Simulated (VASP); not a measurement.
Given:

```yaml
crystal:
  lattice:
    - [0.00000, 2.09438, 2.09438]
    - [2.09438, 0.00000, 2.09438]
    - [2.09438, 2.09438, 0.00000]
  atoms:
    - { symbol: Ni, position: [0.00000, 0.00000, 0.00000] }
    - { symbol: O, position: [0.50000, 0.50000, 0.50000] }
```

Calculation: r2SCAN meta-GGA, VASP's PBE PAW potentials (set 64) (plane waves; VASP 6.6.1). Run with 520 eV cut-off, 12×12×12 Γ-centred mesh, tetrahedra with Blöchl corrections, potentials Ni O.

The run has a spin-polarised start. Other spin orders were not tried in this run. This is ferromagnetic NiO, not the antiferromagnetic ground state, and the bands and gap belong to that order.

**Question.** Give the spin-up energies of bands 2 to 10 at the high-symmetry points, in eV from the valence-band maximum.

**Answer.** 
```json
[
 {"band": "2", "Γ": "-3.97", "X": "-6.71", "U": "-6.38", "L": "-8.08", "W": "-6.18"},
 {"band": "3", "Γ": "-3.97", "X": "-4.08", "U": "-6.24", "L": "-6.22", "W": "-6.01"},
 {"band": "4", "Γ": "-3.07", "X": "-4.08", "U": "-5.59", "L": "-6.22", "W": "-6.01"},
 {"band": "5", "Γ": "-3.07", "X": "-3.83", "U": "-3.21", "L": "-2.49", "W": "-3.25"},
 {"band": "6", "Γ": "-3.07", "X": "-3.67", "U": "-2.35", "L": "-2.49", "W": "-2.27"},
 {"band": "7", "Γ": "-2.75", "X": "-3.12", "U": "-2.28", "L": "-1.82", "W": "-2.27"},
 {"band": "8", "Γ": "-2.75", "X": "-2.17", "U": "-1.99", "L": "0.00", "W": "-2.16"},
 {"band": "9", "Γ": "-2.75", "X": "-2.17", "U": "-1.59", "L": "0.00", "W": "-1.74"},
 {"band": "10", "Γ": "2.15", "X": "6.77", "U": "8.47", "L": "6.35", "W": "9.19"}
]
```

**Question.** Give the spin-down energies of bands 2 to 10 at the high-symmetry points, in eV from the valence-band maximum.

**Answer.** 
```tsv
band	Γ	X	U	L	W
2	-2.19	-6.28	-5.92	-7.64	-5.51
3	-2.19	-3.48	-5.55	-4.35	-5.51
4	-2.19	-3.48	-3.94	-4.35	-4.74
5	-2.07	-3.05	-1.84	-1.25	-1.36
6	-2.07	-1.20	-1.32	-1.25	-1.36
7	-2.07	-1.20	-1.03	-0.88	-1.20
8	0.74	1.20	1.84	3.49	1.61
9	0.74	1.74	2.31	3.49	2.29
10	2.71	7.41	9.11	6.64	10.01
```

The gap is indirect, 0.74 eV, from the valence maximum at L to the conduction minimum at Γ.

The structure comes from a computed database's NiO entry (Fm-3m); how it stands against other phases isn't given here. It was relaxed first.
